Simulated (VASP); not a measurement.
Here is the system:

```
CELL_PARAMETERS angstrom
      1.54592    -2.67762     0.00000
      1.54592     2.67762     0.00000
      0.00000     0.00000     4.95145
ATOMIC_POSITIONS crystal
  Al 0.66667 0.33333 0.50007
  Al 0.33333 0.66667 0.00007
  N  0.66667 0.33333 0.88193
  N  0.33333 0.66667 0.38193
```

Computed with LDA (Ceperley-Alder, Perdew-Zunger), VASP's LDA PAW potentials (set 64) (plane waves; VASP). Settings: 600 eV cut-off, 12×12×6 Γ-centred mesh, Gaussian smearing of 0.050 eV, potentials Al N.

Each row applies one change to this cell, which was relaxed at other settings and keeps the small stress of the first row; at a fixed cut-off the stress holds a Pulay part, so it need not integrate to ΔE exactly. Stress is in GPa, positive when the cell is compressed; gaps are those on the k-mesh, and 0.00 means metallic.

| change | ΔE (meV/atom) | σxx | σyy | σzz | largest shear component, with its sign (GPa) | gap (eV) |
|---|---|---|---|---|---|---|
| none | 0.0 | -0.17 | -0.17 | -0.32 | 0.00 | 4.39 |
| shear strain γ_xy = +0.5 % with the ions relaxed | 0.1 | -0.18 | -0.17 | -0.31 | -0.64 | 4.39 |
| shear strain γ_xy = -0.5 % with the ions relaxed | 0.1 | -0.18 | -0.17 | -0.31 | 0.64 | 4.39 |
| shear strain γ_xy = +1.0 % with the ions relaxed | 0.4 | -0.20 | -0.15 | -0.32 | -1.27 | 4.39 |
| shear strain γ_xy = -1.0 % with the ions relaxed | 0.4 | -0.20 | -0.15 | -0.32 | 1.27 | 4.39 |
| shear strain γ_xy = +1.5 % with the ions relaxed | 0.9 | -0.19 | -0.13 | -0.36 | -1.90 | 4.39 |
| shear strain γ_xy = -1.5 % with the ions relaxed | 0.9 | -0.19 | -0.13 | -0.36 | 1.90 | 4.39 |
| shear strain γ_xy = +2.0 % with the ions relaxed | 1.6 | -0.25 | -0.07 | -0.35 | -2.54 | 4.39 |
| shear strain γ_xy = -2.0 % with the ions relaxed | 1.6 | -0.25 | -0.07 | -0.35 | 2.54 | 4.39 |
| shear strain γ_xy = +2.5 % with the ions relaxed | 2.5 | -0.28 | -0.02 | -0.38 | -3.17 | 4.39 |
| shear strain γ_xy = -2.5 % with the ions relaxed | 2.5 | -0.28 | -0.02 | -0.38 | 3.17 | 4.39 |
| shear strain γ_xy = +3.0 % with the ions relaxed | 3.6 | -0.33 | 0.02 | -0.37 | -3.79 | 4.39 |
| shear strain γ_xy = -3.0 % with the ions relaxed | 3.6 | -0.33 | 0.02 | -0.37 | 3.79 | 4.39 |

Failed runs are left out, and for metals the shear rows, which the mesh's noise covers.

The compound is AlN in the wurtzite structure.
